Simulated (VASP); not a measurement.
VASP input:

**INCAR**
```
SYSTEM = Li2O
PREC = Accurate
ENCUT = 520
EDIFF = 1E-6
NELM = 100
ALGO = Normal
LREAL = .FALSE.
LASPH = .TRUE.
ISMEAR = 0
SIGMA = 0.05
GGA = PE
LWAVE = .FALSE.
LCHARG = .FALSE.
ISIF = 2
```

**KPOINTS**
```
Automatic mesh
0
Gamma
8 8 8
0 0 0
```

### POSCAR
```
Li2O
1
    0.0000000000     2.3100000000     2.3100000000
    2.3100000000     0.0000000000     2.3100000000
    2.3100000000     2.3100000000     0.0000000000
Li O
2 1
Cartesian
  0.2500000000   0.2500000000   0.2500000000
  0.7500000000   0.7500000000   0.7500000000
  0.0000000000   0.0000000000   0.0000000000
```

POTCAR, in this order: Li_sv O (PBE.64 set). Program: vasp_std.

Output of the run:

File standard output:
```
 POSCAR found type information on POSCAR LiO
 POSCAR found :  2 types and       3 ions
 Reading from existing POTCAR
 Reading from existing POTCAR
 LDA part: xc-table for (Slater+PW92), standard interpolation

 -----------------------------------------------------------------------------
|                                                                             |
|           W    W    AA    RRRRR   N    N  II  N    N   GGGG   !!!           |
|           W    W   A  A   R    R  NN   N  II  NN   N  G    G  !!!           |
|           W    W  A    A  R    R  N N  N  II  N N  N  G       !!!           |
|           W WW W  AAAAAA  RRRRR   N  N N  II  N  N N  G  GGG   !            |
|           WW  WW  A    A  R   R   N   NN  II  N   NN  G    G                |
|           W    W  A    A  R    R  N    N  II  N    N   GGGG   !!!           |
|                                                                             |
|     The distance between some ions is very small. Please check the          |
|     nearest-neighbor list in the OUTCAR file.                               |
|     I HOPE YOU KNOW WHAT YOU ARE DOING!                                     |
|                                                                             |
 -----------------------------------------------------------------------------

 POSCAR, INCAR and KPOINTS ok, starting setup
 WAVECAR not read
 entering main loop
       N       E                     dE             d eps       ncg     rms          rms(c)
DAV:   1     0.207774800062E+03    0.20777E+03   -0.68343E+03  1300   0.136E+03
DAV:   2     0.109565031257E+02   -0.19682E+03   -0.19535E+03  2480   0.333E+02
DAV:   3     0.510535596944E+01   -0.58511E+01   -0.58455E+01  1508   0.935E+01
DAV:   4     0.498813208737E+01   -0.11722E+00   -0.11709E+00  1756   0.106E+01
DAV:   5     0.498572839791E+01   -0.24037E-02   -0.24035E-02  1696   0.145E+00    0.106E+02
DAV:   6     0.819403781284E+01    0.32083E+01   -0.22928E+02  1528   0.180E+02    0.515E+01
DAV:   7    -0.621694549505E+01   -0.14411E+02   -0.81462E+01  2018   0.104E+02    0.624E+01
DAV:   8    -0.733599595556E+01   -0.11191E+01   -0.19025E+01  1534   0.649E+01    0.772E+01
DAV:   9    -0.518903948136E+02   -0.44554E+02   -0.32189E+02  2264   0.157E+02    0.906E+01
DAV:  10    -0.230538155667E+02    0.28837E+02   -0.41897E+02  2174   0.160E+02    0.433E+01
DAV:  11    -0.753345728126E+02   -0.52281E+02   -0.45254E+02  1830   0.119E+02    0.875E+01
DAV:  12    -0.173527371638E+02    0.57982E+02   -0.87697E+02  2406   0.152E+02    0.291E+01
DAV:  13    -0.172547651348E+02    0.97972E-01   -0.13613E+01  2050   0.504E+01    0.246E+01
DAV:  14    -0.161088714599E+02    0.11459E+01   -0.28139E+01  1946   0.414E+01    0.125E+01
DAV:  15    -0.155433711423E+02    0.56550E+00   -0.21230E+00  2178   0.128E+01    0.419E+00
DAV:  16    -0.154330080303E+02    0.11036E+00   -0.11046E+00  2366   0.937E+00    0.329E+00
DAV:  17    -0.156164877052E+02   -0.18348E+00   -0.24465E+00  2072   0.110E+01    0.619E+00
DAV:  18    -0.155774805859E+02    0.39007E-01   -0.44295E-02  2018   0.271E+00    0.544E+00
DAV:  19    -0.153600052007E+02    0.21748E+00   -0.26350E+00  1990   0.940E+00    0.134E+00
DAV:  20    -0.153717075948E+02   -0.11702E-01   -0.15509E-01  1952   0.358E+00    0.139E+00
DAV:  21    -0.153684872435E+02    0.32204E-02   -0.15774E-02  1960   0.155E+00    0.142E+00
DAV:  22    -0.153631917813E+02    0.52955E-02   -0.61528E-02  1598   0.193E+00    0.980E-01
DAV:  23    -0.153588396012E+02    0.43522E-02   -0.25473E-02  2138   0.141E+00    0.329E-01
DAV:  24    -0.153579838383E+02    0.85576E-03   -0.28246E-03  2376   0.544E-01    0.152E-01
DAV:  25    -0.153578384772E+02    0.14536E-03   -0.12165E-03  2194   0.391E-01    0.220E-01
DAV:  26    -0.153575654244E+02    0.27305E-03   -0.10708E-03  2180   0.290E-01    0.103E-01
DAV:  27    -0.153575632042E+02    0.22202E-05   -0.93472E-05  2538   0.119E-01    0.723E-02
DAV:  28    -0.153575557938E+02    0.74104E-05   -0.63032E-05  2262   0.644E-02    0.207E-02
DAV:  29    -0.153575557922E+02    0.16153E-08   -0.92156E-06  1746   0.345E-02
   1 F= -.15357556E+02 E0= -.15357556E+02  d E =-.387087E-17
```

File OUTCAR:
```
------------------------ aborting loop because EDIFF is reached ----------------------------------------
  FORCE on cell =-STRESS in cart. coord.  units (eV):
  Direction    XX          YY          ZZ          XY          YZ          ZX
  --------------------------------------------------------------------------------------
  Total      -10.4254800    -10.4254800    -10.4254800     31.7323610     31.7323610     31.7323610
  in kB     -677.5489987   -677.5489987   -677.5489987   2062.2771673   2062.2771673   2062.2771673
  external PRESSURE =    -677.5489987 kB  Pullay stress =       0.0000000 kB
  volume of cell :       24.65
      direct lattice vectors                 reciprocal lattice vectors
     0.000000000  2.310000000  2.310000000    -0.216450216  0.216450216  0.216450216
     2.310000000  0.000000000  2.310000000     0.216450216 -0.216450216  0.216450216
     2.310000000  2.310000000  0.000000000     0.216450216  0.216450216 -0.216450216
 POSITION                                       TOTAL-FORCE (eV/Angst)
 -----------------------------------------------------------------------------------
      0.25000      0.25000      0.25000       870.591022    870.591022    870.591022
      0.75000      0.75000      0.75000      -237.919504   -237.919504   -237.919504
      0.00000      0.00000      0.00000      -632.671518   -632.671518   -632.671518
 -----------------------------------------------------------------------------------
    total drift:                               -2.794363     -2.794363     -2.794427
  FREE ENERGIE OF THE ION-ELECTRON SYSTEM (eV)
  ---------------------------------------------------
  free  energy   TOTEN  =       -15.3575557922 eV

  energy  without entropy=      -15.3575557922  energy(sigma->0) =      -15.35755579
```
(Selected blocks of OUTCAR.)

Task: Read the log: what went wrong, and how is it fixed?

Result: The cause: fractional coordinates stand under the word Cartesian. The run ends without an error. Against the sound run, the energy per atom (σ→0) falls by 0.337 eV/atom; the pressure drops by 68.07 GPa; the largest force goes up by 1507.908 eV/Å; the band gap falls by 1.38 eV. To mend it, correct POSCAR.
**POSCAR**
```
Li2O
1
    0.0000000000     2.3100000000     2.3100000000
    2.3100000000     0.0000000000     2.3100000000
    2.3100000000     2.3100000000     0.0000000000
Li O
2 1
Direct
  0.2500000000   0.2500000000   0.2500000000
  0.7500000000   0.7500000000   0.7500000000
  0.0000000000   0.0000000000   0.0000000000
```
The mended run (PBE GGA, plane waves, VASP's PBE PAW potentials (set 64)) converges, and its OSZICAR ends with
```
   1 F= -.14346921E+02 E0= -.14346921E+02  d E =-.174636E-17
```

The compound is Li2O in the antifluorite structure. The cell was not relaxed at this level, atoms are displaced from their ideal sites.
